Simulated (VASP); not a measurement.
VASP runs on TaAs2 (space group C2/m) share one base input (PBEsol GGA, plane waves, VASP's PBE PAW potentials (set 64)) and change the settings named in each case.

### POSCAR
```
TaAs2
1
    4.6837500000    -1.7099550000     0.0000000000
    4.6837500000     1.7099550000     0.0000000000
   -3.8745650000     0.0000000000     6.7702760000
Ta As
2 4
Direct
  0.8425100000   0.8425100000   0.8038400000
  0.1574900000   0.1574900000   0.1961600000
  0.1397500000   0.1397500000   0.5278400000
  0.8602500000   0.8602500000   0.4721600000
  0.5943500000   0.5943500000   0.8940800000
  0.4056500000   0.4056500000   0.1059200000
```

KPOINTS:
```
Regular mesh
0
gamma
  4 4 2
0 0 0
```

**INCAR**
```
# general
SYSTEM   =  TaAs2
PREC     =  Accurate
ENCUT    =  300
LREAL    =  .False.
LASPH    =  .True.

# electronic loop
EDIFF    =  1E-6
NELM     =  100
ALGO     =  Normal
LMAXMIX  =  6

# smearing
ISMEAR   =  -1
SIGMA    =  0.1

# functional
GGA      =  PS

# ions
ISIF     =  2

# output
LWAVE    =  .False.
LCHARG   =  .False.
```

POTCAR, in this order: Ta_pv As (PBE.64 set). Program: vasp_std.

```tsv
change	E(σ→0) (eV/atom)	pressure (GPa)	−TS (eV)
base run	-8.1050	-2.81	-0.0197
GGA removed, POTCAR Ta_pv As (LDA.64 set)	-8.3945	___	___
GGA_COMPAT = .FALSE., LNONCOLLINEAR = .TRUE., LSORBIT = .TRUE., MAGMOM = 0.0 0.0 0.0 0.0 0.0 0.0 0.0 0.0 0.0 0.0 0.0 0.0 0.0 0.0 0.0 0.0 0.0 0.0, program vasp_ncl	-8.3470	-2.75	-0.0209
KPOINTS 6×6×3 Γ-centred mesh	-8.1084	-2.89	-0.0195
```

**Question.** Some entries are withheld; supply them.

**Answer.** 
- GGA removed, POTCAR Ta_pv As (LDA.64 set), pressure (GPa): -5.56
- GGA removed, POTCAR Ta_pv As (LDA.64 set), −TS (eV): -0.0199

Energies of different potentials or functionals have different zeros.  Unless said otherwise, spin-orbit coupling is left out, though it shifts the bands of the heavy elements here. At 300 eV the pressure can carry a Pulay error.

Left out are runs that ran out of time, are held back, or changed the cell or the kind of run, fixed moments of cells without a moment, rows past the twelfth, gaps on odd meshes, pressures of charged cells and columns that move by less than the noise.

The structure comes from a computed database's TaAs2 entry; how it stands against other phases isn't given here. The cell was not relaxed at this level.
